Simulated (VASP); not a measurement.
Level of theory: HSE06 screened hybrid, VASP's PBE PAW potentials (set 64) (plane waves; VASP).

VASP ran on this input.

### KPOINTS
```
Automatic
0
Gamma
1 1 1
0 0 0
```

**INCAR**
```
SYSTEM = C32Si31
PREC = Normal
ENCUT = 400
EDIFF = 1E-5
NELM = 50
ALGO = Normal
LREAL = Auto
LASPH = .TRUE.
ISMEAR = 0
SIGMA = 0.05
GGA = PE
LWAVE = .FALSE.
LCHARG = .FALSE.
NELMIN = 4
ISYM = 0
NELECT = 253.0
ISPIN = 2
NUPDOWN = 1
MAGMOM = 63*0.0159
LORBIT = 10
HFSCREEN = 0.2
AEXX = 0.25
LHFCALC = .TRUE.
PRECFOCK = Fast
ISIF = 0
```

POSCAR:
```
C32Si31
1
    8.7583314356     0.0000000000     0.0000000000
    0.0000000000     8.7583314356     0.0000000000
    0.0000000000     0.0000000000     8.7583314356
Si C
31 32
Direct
  0.4997439727   0.9997833339   0.0001976198
  0.7497812080   0.2498876603   0.0005506664
  0.7497972510   0.9999475219   0.2504697163
  0.9999043384   0.9997763544   0.0003766541
  0.2498137345   0.2499270684   0.0000548185
  0.4998224833   0.4998439390   0.0003741364
  0.7497107500   0.7499386339   0.9999647163
  0.2497514468   0.9995054200   0.2504886566
  0.4988737202   0.2497393315   0.2504583334
  0.7499075038   0.5008207949   0.2503496206
  0.4998567310   0.9997228978   0.5004725075
  0.7499102488   0.2497610560   0.5014422029
  0.7497159485   0.9993963420   0.7504747896
  0.9999032983   0.4999790939   0.0002625240
  0.2499482336   0.7497862860   0.0005545810
  0.9997838360   0.2499257268   0.2504754531
  0.2508539494   0.4997522114   0.2516306661
  0.4999369684   0.7489305713   0.2515944602
  0.9999484729   0.9997602333   0.5005380063
  0.2509566178   0.2512281638   0.5003402913
  0.7484199396   0.7486419606   0.5002534183
  0.2500661532   0.0000378288   0.7502044263
  0.4999818979   0.2512537917   0.7493307466
  0.7485718305   0.4996113748   0.7493304738
  0.0001686009   0.7499401291   0.2504828053
  0.9999332039   0.4998400102   0.5004301116
  0.2508896228   0.7487528039   0.5004224295
  0.0002595302   0.2498300078   0.7505349744
  0.2508932604   0.4998805721   0.7493683849
  0.4997410933   0.7485295841   0.7492270903
  0.9995999754   0.7497454987   0.7502008465
  0.6250065039   0.1238195302   0.1244642353
  0.8758465501   0.3746855198   0.1244394702
  0.8758305749   0.1238755762   0.3752720838
  0.1247920740   0.1248202234   0.1254210682
  0.3744167307   0.3744800786   0.1254070268
  0.6251588063   0.6253321532   0.1253771992
  0.8748330275   0.8748630178   0.1253809718
  0.3744043913   0.1247417726   0.3751664415
  0.6398642923   0.3598353227   0.3604881659
  0.8749145711   0.6252556639   0.3751264556
  0.6251564094   0.1247885557   0.6258748323
  0.8750130336   0.3744173678   0.6259008117
  0.8748386251   0.1247218813   0.8755173826
  0.1239542227   0.6250121131   0.1245544543
  0.3746872228   0.8757874028   0.1245497734
  0.1246501962   0.3745056383   0.3750317683
  0.3625632716   0.6372142205   0.3630247684
  0.6251867405   0.8750463087   0.3750361691
  0.1240986755   0.1240571767   0.6255057307
  0.3627276058   0.3628486328   0.6375572722
  0.6369141104   0.6367305931   0.6374396177
  0.8755371712   0.8756004054   0.6254420337
  0.3747717841   0.1241306277   0.8761415423
  0.6252540180   0.3744455078   0.8756875049
  0.8755822410   0.6249052480   0.8761369615
  0.1238941028   0.8757961220   0.3754651512
  0.1247674549   0.6251845283   0.6257444109
  0.3745359108   0.8747944683   0.6257126692
  0.1238954744   0.3748734758   0.8763657943
  0.3744445574   0.6251307638   0.8755653986
  0.6246777178   0.8756271097   0.8762119801
  0.1248491104   0.8748437917   0.8753207262
```

POTCAR, in this order: Si C (PBE.64 set). Program: vasp_gam. Read from the step before: WAVECAR.

The resulting files:

OSZICAR:
```
       N       E                     dE             d eps       ncg     rms          rms(c)
DAV:   1    -0.533813385877E+03   -0.53381E+03   -0.98583E+00   636   0.786E+00    0.147E+01
DAV:   2    -0.533903586386E+03   -0.90201E-01   -0.34480E-01   714   0.134E+00    0.107E+01
DAV:   3    -0.533891660873E+03    0.11926E-01   -0.29187E-02   745   0.394E-01    0.630E+00
DAV:   4    -0.533886454305E+03    0.52066E-02   -0.53635E-03   760   0.157E-01    0.364E+00
DAV:   5    -0.533884521185E+03    0.19331E-02   -0.11956E-03   713   0.773E-02    0.208E+00
DAV:   6    -0.533883880580E+03    0.64061E-03   -0.35582E-04   746   0.431E-02    0.119E+00
DAV:   7    -0.533883671823E+03    0.20876E-03   -0.89966E-05   705   0.243E-02    0.681E-01
DAV:   8    -0.533883604765E+03    0.67058E-04   -0.29609E-05   521   0.155E-02    0.394E-01
DAV:   9    -0.533883586014E+03    0.18750E-04   -0.15480E-05   434   0.112E-02    0.221E-01
DAV:  10    -0.533883581568E+03    0.44464E-05   -0.41051E-06   418   0.588E-03
   1 F= -.53388358E+03 E0= -.53388358E+03  d E =-.871439E-12  mag=     1.0000
```

OUTCAR:
```
------------------------ aborting loop because EDIFF is reached ----------------------------------------
  volume of cell :      671.84
      direct lattice vectors                 reciprocal lattice vectors
     8.758331436  0.000000000  0.000000000     0.114176999  0.000000000  0.000000000
     0.000000000  8.758331436  0.000000000     0.000000000  0.114176999  0.000000000
     0.000000000  0.000000000  8.758331436     0.000000000  0.000000000  0.114176999
  FREE ENERGIE OF THE ION-ELECTRON SYSTEM (eV)
  ---------------------------------------------------
  free  energy   TOTEN  =      -533.8835815678 eV

  energy  without entropy=     -533.8835815678  energy(sigma->0) =     -533.88358157

  exchange ACFDT corr.  =         0.00000000  see jH, gK, PRB 81, 115126

 total charge

# of ion       s       p       d       tot
------------------------------------------
    1        0.717   0.992   0.000   1.708
    2        0.711   0.982   0.000   1.693
    3        0.711   0.982   0.000   1.693
    4        0.710   0.982   0.000   1.693
    5        0.711   0.981   0.000   1.692
    6        0.710   0.978   0.000   1.688
    7        0.711   0.981   0.000   1.692
    8        0.711   0.981   0.000   1.693
    9        0.713   0.994   0.000   1.707
   10        0.713   0.994   0.000   1.707
   11        0.710   0.978   0.000   1.688
   12        0.713   0.994   0.000   1.707
   13        0.711   0.981   0.000   1.692
   14        0.717   0.992   0.000   1.709
   15        0.711   0.981   0.000   1.693
   16        0.711   0.982   0.000   1.693
   17        0.712   0.990   0.000   1.701
   18        0.712   0.990   0.000   1.702
   19        0.717   0.992   0.000   1.709
   20        0.712   0.990   0.000   1.701
   21        0.712   0.990   0.000   1.701
   22        0.711   0.981   0.000   1.693
   23        0.712   0.990   0.000   1.701
   24        0.712   0.990   0.000   1.701
   25        0.711   0.981   0.000   1.692
   26        0.710   0.978   0.000   1.688
   27        0.711   0.989   0.000   1.700
   28        0.711   0.981   0.000   1.692
   29        0.711   0.989   0.000   1.700
   30        0.711   0.989   0.000   1.700
   31        0.711   0.981   0.000   1.693
   32        0.836   1.712   0.000   2.549
   33        0.836   1.712   0.000   2.549
   34        0.836   1.712   0.000   2.549
   35        0.833   1.717   0.000   2.551
   36        0.833   1.718   0.000   2.551
   37        0.833   1.718   0.000   2.551
   38        0.833   1.717   0.000   2.550
   39        0.833   1.718   0.000   2.551
   40        0.869   1.628   0.000   2.497
   41        0.833   1.718   0.000   2.551
   42        0.833   1.718   0.000   2.551
   43        0.833   1.718   0.000   2.551
   44        0.833   1.717   0.000   2.550
   45        0.837   1.710   0.000   2.546
   46        0.837   1.710   0.000   2.547
   47        0.834   1.718   0.000   2.552
   48        0.861   1.641   0.000   2.503
   49        0.834   1.718   0.000   2.552
   50        0.837   1.710   0.000   2.547
   51        0.861   1.641   0.000   2.502
   52        0.861   1.641   0.000   2.502
   53        0.837   1.710   0.000   2.546
   54        0.837   1.710   0.000   2.547
   55        0.834   1.719   0.000   2.552
   56        0.837   1.710   0.000   2.546
   57        0.836   1.713   0.000   2.549
   58        0.833   1.718   0.000   2.551
   59        0.833   1.718   0.000   2.551
   60        0.836   1.713   0.000   2.549
   61        0.833   1.718   0.000   2.551
   62        0.836   1.712   0.000   2.549
   63        0.833   1.717   0.000   2.550
--------------------------------------------------
tot         48.892  85.127   0.000 134.019

 magnetization (x)

# of ion       s       p       d       tot
------------------------------------------
    1       -0.001   0.003   0.000   0.002
    2        0.000   0.000   0.000   0.000
    3        0.000   0.000   0.000   0.000
    4       -0.000  -0.000   0.000  -0.000
    5       -0.000  -0.001   0.000  -0.001
    6       -0.000   0.000   0.000  -0.000
    7       -0.000  -0.001   0.000  -0.001
    8       -0.000  -0.001   0.000  -0.001
    9        0.003   0.009   0.000   0.013
   10        0.003   0.009   0.000   0.013
   11       -0.000   0.000   0.000  -0.000
   12        0.003   0.009   0.000   0.013
   13       -0.000  -0.001   0.000  -0.001
   14       -0.001   0.003   0.000   0.003
   15       -0.001  -0.001   0.000  -0.002
   16        0.000   0.000   0.000   0.000
   17       -0.003  -0.005   0.000  -0.008
   18       -0.003  -0.005   0.000  -0.008
   19       -0.001   0.003   0.000   0.002
   20       -0.003  -0.005   0.000  -0.008
   21       -0.003  -0.005   0.000  -0.008
   22       -0.001  -0.001   0.000  -0.002
...
```
(Selected blocks of OUTCAR.)

The cell is charged, with a uniform compensating background. The supercell is sampled at Γ alone, which is coarse: total energies, pressure and levels can be off, energies of defects by several tenths of an eV.

The cell is a supercell with a defect, built from SiC (zinc blende): vac_Si, charge -1. NUPDOWN = 1 holds it in a low-spin doublet, in which one carbon neighbour of the vacancy has its moment opposite to the other three. The ground state of this defect is the high-spin quartet, so the energy and moments here are those of a higher spin state. The cell's shape comes from a PBE relaxation.
